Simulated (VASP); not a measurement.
# CaH2PdO6 (Fm-3m) in VASP: a series of runs, part 2 of 2

VASP 6.6.1. Earlier steps stand in the parts before.

## (3) Single point, PBE

Input file INCAR:

```
SYSTEM = CaH2PdO6
ALGO = Normal
EDIFF = 1E-6
ENCUT = 520
GGA = PE
ISIF = 2
ISMEAR = -5
LASPH = .TRUE.
LCHARG = .FALSE.
LREAL = .FALSE.
LWAVE = .FALSE.
NBANDS = 40
NELM = 60
PREC = Accurate
SIGMA = 0.1
```

Input file KPOINTS:

```
k-points
0
G
  5 5 5
  0 0 0
```

Input file POSCAR:

```
CaH2PdO6
1.0
    0.0000000000      3.4984420000      3.4984420000
    3.4984420000      0.0000000000      3.4984420000
    3.4984420000      3.4984420000      0.0000000000
H Ca Pd O
2 1 1 6
Direct
    0.2500000000      0.2500000000      0.2500000000
    0.7500000000      0.7500000000      0.7500000000
    0.5000000000      0.5000000000      0.5000000000
    0.0000000000      0.0000000000      0.0000000000
    0.7670000000      0.2330000000      0.2330000000
    0.2330000000      0.7670000000      0.2330000000
    0.2330000000      0.7670000000      0.7670000000
    0.7670000000      0.2330000000      0.7670000000
    0.2330000000      0.2330000000      0.7670000000
    0.7670000000      0.7670000000      0.2330000000
```

Potentials or basis: VASP PAW PBE potentials, release 64 (H, Ca_sv, Pd, O).

On the command line:

```sh
$ cat potpaw_PBE.64/H/POTCAR potpaw_PBE.64/Ca_sv/POTCAR potpaw_PBE.64/Pd/POTCAR potpaw_PBE.64/O/POTCAR > POTCAR
$ mpirun -np 1 vasp_std > vasp.out
```

OUTCAR:

```text
SYSTEM = CaH2PdO6
   EDIFF = 1E-6
   ENCUT = 520
   GGA = PE
   ISIF = 2
   ISMEAR = -5
   LASPH = .TRUE.
   LREAL = .FALSE.
   NELM = 60
   PREC = Accurate

 ion  position               nearest neighbor table
   1  0.250  0.250  0.250-
   2  0.750  0.750  0.750-
   3  0.500  0.500  0.500-   5 1.87   6 1.87   7 1.87   8 1.87   9 1.87  10 1.87
   4  0.000  0.000  0.000-   5 1.63   6 1.63   7 1.63   8 1.63   9 1.63  10 1.63
   5  0.767  0.233  0.233-   4 1.63   3 1.87
   6  0.233  0.767  0.233-   4 1.63   3 1.87
   7  0.233  0.767  0.767-   4 1.63   3 1.87
   8  0.767  0.233  0.767-   4 1.63   3 1.87
   9  0.233  0.233  0.767-   4 1.63   3 1.87
  10  0.767  0.767  0.233-   4 1.63   3 1.87

  LATTYP: Found a face centered cubic cell.
 ALAT       =     6.9968840000

  Lattice vectors:

 A1 = (   0.0000000000,   3.4984420000,   3.4984420000)
 A2 = (   3.4984420000,   0.0000000000,   3.4984420000)
 A3 = (   3.4984420000,   3.4984420000,   0.0000000000)

Analysis of symmetry for initial positions (statically):
=====================================================================
 Subroutine PRICEL returns:
 Original cell was already a primitive cell.

 Routine SETGRP: Setting up the symmetry group for a
 face centered cubic supercell.

 Subroutine GETGRP returns: Found 48 space group operations
 (whereof 48 operations were pure point group operations)
 out of a pool of 48 trial point group operations.

The static configuration has the point symmetry O_h .

Analysis of symmetry for dynamics (positions and initial velocities):
=====================================================================
 Subroutine PRICEL returns:
 Original cell was already a primitive cell.

 Routine SETGRP: Setting up the symmetry group for a
 face centered cubic supercell.

 Subroutine GETGRP returns: Found 48 space group operations
 (whereof 48 operations were pure point group operations)
 out of a pool of 48 trial point group operations.

The dynamic configuration has the point symmetry O_h .

 Subroutine INISYM returns: Found 48 space group operations
 (whereof 48 operations are pure point group operations),
 and found     1 'primitive' translations

----------------------------------------------------------------------------------------

                                     Primitive cell

  volume of cell :      85.6355

  direct lattice vectors                    reciprocal lattice vectors
     0.000000000  3.498442000  3.498442000    -0.142920763  0.142920763  0.142920763
     3.498442000  0.000000000  3.498442000     0.142920763 -0.142920763  0.142920763
     3.498442000  3.498442000  0.000000000     0.142920763  0.142920763 -0.142920763

  length of vectors
     4.947544124  4.947544124  4.947544124     0.247546023  0.247546023  0.247546023

  position of ions in fractional coordinates (direct lattice)
     0.250000000  0.250000000  0.250000000
     0.750000000  0.750000000  0.750000000
     0.500000000  0.500000000  0.500000000
     0.000000000  0.000000000  0.000000000
[... 55 lines left out ...]
 -0.400000  0.200000  0.000000     24.000000
 -0.200000  0.200000  0.000000     12.000000
  0.400000  0.400000  0.000000      6.000000
 -0.400000  0.400000  0.000000     12.000000
 -0.400000  0.400000  0.200000     24.000000
   k-points           NKPTS =     10   k-points in BZ     NKDIM =     10   number of bands    NBANDS=     40
   number of dos      NEDOS =    301   number of ions     NIONS =     10
   total plane-waves  NPLWV =  64000
   dimension x,y,z NGX =    40 NGY =   40 NGZ =   40
   dimension x,y,z NGXF=    80 NGYF=   80 NGZF=   80
   ions per type =               2   1   1   6
   NGX,Y,Z   is equivalent  to a cutoff of  13.44, 13.44, 13.44 a.u.
   NGXF,Y,Z  is equivalent  to a cutoff of  26.88, 26.88, 26.88 a.u.
 SYSTEM =  CaH2PdO6
   PREC   = accura    normal or accurate (medium, high low for compatibility)
   ISTART =      0    job   : 0-new  1-cont  2-samecut
   ICHARG =      2    charge: 1-file 2-atom 10-const
   ISPIN  =      1    spin polarized calculation?
   LNONCOLLINEAR =      F non collinear calculations
   LSORBIT =      F    spin-orbit coupling
   LASPH  =      T    aspherical Exc in radial PAW
   ENCUT  =  520.0 eV  38.22 Ry    6.18 a.u.   9.20  9.20  9.20*2*pi/ulx,y,z
   NELM   =     60;   NELMIN=  2; NELMDL= -5     # of ELM steps
   EDIFF  = 0.1E-05   stopping-criterion for ELM
   LREAL  =      F    real-space projection
   EDIFFG = 0.1E-04   stopping-criterion for IOM
   NSW    =      0    number of steps for IOM
   IBRION =     -1    ionic relax: 0-MD 1-quasi-New 2-CG
   NFREE  =      0    steps in history (QN), initial steepest desc. (CG)
   ISIF   =      2    stress and relaxation
   ISYM   =      2    0-nonsym 1-usesym 2-fastsym
   POTIM  = 0.5000    time-step for ionic-motion
   TEBEG  =    0.0;   TEEND  =   0.0 temperature during run
   PSTRESS=    0.0 pullay stress
   NELECT =      58.0000    total number of electrons
   NUPDOWN=      -1.0000    fix difference up-down
   EMIN   =  10.00;   EMAX   =-10.00  energy-range for DOS
   EFERMI =   0.00;   METHOD = LEGACY
   ISMEAR =    -5;   SIGMA  =   0.10  broadening in eV -4-tet -1-fermi 0-gaus
   EFERMI_NEDOS =   21; number of points for ismear=-14 and -15
   IALGO  =     38    algorithm
   IMIX   =      4    mixing-type and parameters
     AMIX     =   0.40;   BMIX     =  1.00
     AMIX_MAG =   1.60;   BMIX_MAG =  1.00
  volume/ion in A,a.u.               =       8.56        57.79
  Fermi-wavevector in a.u.,A,eV,Ry     =   1.437693  2.716846 28.122713  2.066961
  Thomas-Fermi vector in A             =   2.556742
   LORBIT       =      0    0 simple, 1 ext, 2 COOP (PROOUT), +10 PAW based schemes
   GGA     = PE    functional components
   LHFCALC =     F    Hartree Fock is set to
   AEXX    =    0.0000 exact exchange contribution
   IVDW    =     0    specifies the selected vdW correction
   LEPSILON=     F    determine dielectric tensor
   LRPA    =     F    only Hartree local field effects (RPA)
 non-spin polarized calculation
 Fermi weights with tetrahedron method with Bloechl corrections
  energy-cutoff  :      520.00
  volume of cell :       85.64
 maximum number of plane-waves:      2316
 NGX is ok and might be reduce to    40
   NGX = 19   NGY = 19   NGZ = 19

 number of electron      57.9999992 magnetization

 Free energy of the ion-electron system (eV)
  ---------------------------------------------------
  ext. energy  EPLUGINS =         0.00000000
  ---------------------------------------------------
  free energy    TOTEN  =       -25.95291822 eV

  energy without entropy =      -25.95291822  energy(sigma->0) =      -25.95291822

 E-fermi :   3.3233     XC(G=0): -11.2912

 val. band max:        3.3487968005   @ k =   0.4000   0.2000   0.0000
 cond. band min:       3.2931562242   @ k =  -0.2000   0.2000   0.0000
 fundamental gap:     -0.0556405763
 Fermi energy:         3.3232615360

 k-point     1 :       0.0000    0.0000    0.0000
  band No.  band energies     occupation
      1     -31.2658      2.00000
      2     -16.3209      2.00000
      3     -16.0052      2.00000
      4     -16.0052      2.00000
      5     -15.7284      2.00000
      6     -15.7284      2.00000
[... 419 lines left out ...]
     39      14.9624      0.00000
     40      15.4991      0.00000

------------------------ aborting loop because EDIFF is reached ----------------------------------------

  FORCE on cell =-STRESS in cart. coord.  units (eV):
  Direction    XX          YY          ZZ          XY          YZ          ZX
  --------------------------------------------------------------------------------------
  -------------------------------------------------------------------------------------
  Total       64.8808347     64.8808347     64.8808347     -0.0000000      0.0000000      0.0000000
  in kB     1213.8722434   1213.8722434   1213.8722434     -0.0000000      0.0000000      0.0000000
  external PRESSURE =    1213.8722434 kB  Pullay stress =       0.0000000 kB

 VOLUME and BASIS-vectors are now :
 -----------------------------------------------------------------------------
  energy-cutoff  :      520.00
  volume of cell :       85.64
      direct lattice vectors                 reciprocal lattice vectors
     0.000000000  3.498442000  3.498442000    -0.142920763  0.142920763  0.142920763
     3.498442000  0.000000000  3.498442000     0.142920763 -0.142920763  0.142920763
     3.498442000  3.498442000  0.000000000     0.142920763  0.142920763 -0.142920763

 POSITION                                       TOTAL-FORCE (eV/Angst)
 -----------------------------------------------------------------------------------
      1.74922      1.74922      1.74922        -0.000000      0.000000      0.000000
      5.24766      5.24766      5.24766        -0.000000      0.000000      0.000000
      3.49844      3.49844      3.49844        -0.000000      0.000000      0.000000
      0.00000      0.00000      0.00000        -0.000000      0.000000      0.000000
      1.63027      3.49844      3.49844         5.487795      0.000000      0.000000
      3.49844      1.63027      3.49844        -0.000000      5.487795      0.000000
      5.36661      3.49844      3.49844        -5.487795      0.000000      0.000000
      3.49844      5.36661      3.49844        -0.000000     -5.487795      0.000000
      3.49844      3.49844      1.63027        -0.000000      0.000000      5.487795
      3.49844      3.49844      5.36661        -0.000000      0.000000     -5.487795
 -----------------------------------------------------------------------------------
    total drift:                               -0.000000     -0.000000     -0.000000

  FREE ENERGIE OF THE ION-ELECTRON SYSTEM (eV)
  ---------------------------------------------------
  free  energy   TOTEN  =       -25.9529182238 eV

  energy  without entropy=      -25.9529182238  energy(sigma->0) =      -25.95291822
```

It took 76 s on 1 thread of Intel Xeon Platinum 8259CL at 2.50GHz (Skylake/Cascade Lake), shared host; peak memory 0.26 GiB.

What came out:

- Free energy: -25.9529 eV
- Pressure: 121.4 GPa
- Largest force: 5.488 eV/Å
- Band gap on the k mesh: none (metal or under the smearing width)

Forces in eV/Å, atoms in the order of the input:
```
H    0.000  0.000  0.000
H    0.000  0.000  0.000
Ca   0.000  0.000  0.000
Pd   0.000  0.000  0.000
O    5.488  0.000  0.000
O    0.000  5.488  0.000
O   -5.488  0.000  0.000
O    0.000 -5.488  0.000
O    0.000  0.000  5.488
O    0.000  0.000 -5.488
```

Levels at points of the mesh, in eV from the Fermi level:
```tsv
k point	band 26	band 27	band 28	band 29	band 30	band 31
(0.00, 0.00, 0.00)	-0.72	-0.62	-0.34	-0.34	-0.34	0.22
```

Caveat: the pressure on the cell as given is tens of GPa; forces of over 1 eV/Å show positions far from the minimum, so gaps and moduli don't describe the material at rest; tetrahedron occupations give inexact forces and stress in metals.

## (4) Single point, PBE

Input file INCAR:

```
  PREC = Accurate
  ENCUT = 520
  EDIFF = 1E-6
  ISMEAR = -1
  SIGMA = 0.1
  LREAL = False
  LASPH = True
  NELM = 100
  ALGO = Normal
  ISIF = 2
  LWAVE = False
  LCHARG = True
  GGA = PE
  LELF = True
  LVHAR = True
  NBANDS = 40
```

Input file KPOINTS:

```
Automatic mesh
0
Gamma
  5 5 5
  0.5 0.5 0.5
```

POSCAR is that of step 3.

On the command line:

```sh
$ cat potpaw_PBE.64/H/POTCAR potpaw_PBE.64/Ca_sv/POTCAR potpaw_PBE.64/Pd/POTCAR potpaw_PBE.64/O/POTCAR > POTCAR
$ mpirun -np 1 vasp_std > vasp.out
```

Run time: 99 s. Hardware: 1 thread of Intel Xeon Platinum 8259CL at 2.50GHz (Skylake/Cascade Lake), shared host; peak memory 0.27 GiB.

Results (log left out):

| Property | Result |
| --- | --- |
| Free energy | -26.1200 eV |
| Pressure | 121.8 GPa |
| Largest force | 5.592 eV/Å |
| Band gap on the k mesh | none (metal or under the smearing width) |

Forces on the atoms (eV/Å):
```
H    0.000  0.000  0.000
H    0.000  0.000  0.000
Ca   0.000  0.000  0.000
Pd   0.000  0.000  0.000
O    5.592  0.000  0.000
O    0.000  5.592  0.000
O   -5.592  0.000  0.000
O    0.000 -5.592  0.000
O    0.000  0.000  5.592
O    0.000  0.000 -5.592
```

Levels at points of the mesh, in eV from the Fermi level:
```csv
k point,band 25,band 26,band 27,band 28,band 29,band 30,band 31,band 32,band 33,band 34
"(0.50, 0.50, 0.50)",-1.37,-1.10,-0.51,-0.51,-0.27,0.18,0.18,1.05,1.88,7.56
```

Caveat: the pressure on the cell as given is tens of GPa; forces of over 1 eV/Å show positions far from the minimum, so gaps and moduli don't describe the material at rest.

## (5) The runs side by side

```tsv
k mesh	smearing	gap on the mesh (eV)	pressure (GPa)	largest force (eV/Å)
5 × 5 × 5	fermi-dirac 0.1 eV	none	121.8	5.61
5 × 5 × 5	tetrahedron	none	121.4	5.49
5 × 5 × 5, shifted	fermi-dirac 0.1 eV	none	121.8	5.59
```

Alike in all rows: task single point; level PBE; potentials or basis VASP PAW PBE potentials, release 64 (H, Ca_sv, Pd, O); no spin polarisation; cell as given; cutoff (eV) 520.

Every run on the cell as given and a fine mesh finds a metal.

Caveats: the pressure on the cell as given is tens of GPa; forces of over 1 eV/Å show positions far from the minimum, so gaps and moduli don't describe the material at rest; tetrahedron occupations give inexact forces and stress in metals (some runs).

Absolute energies hang on the potentials; compare differences alone.
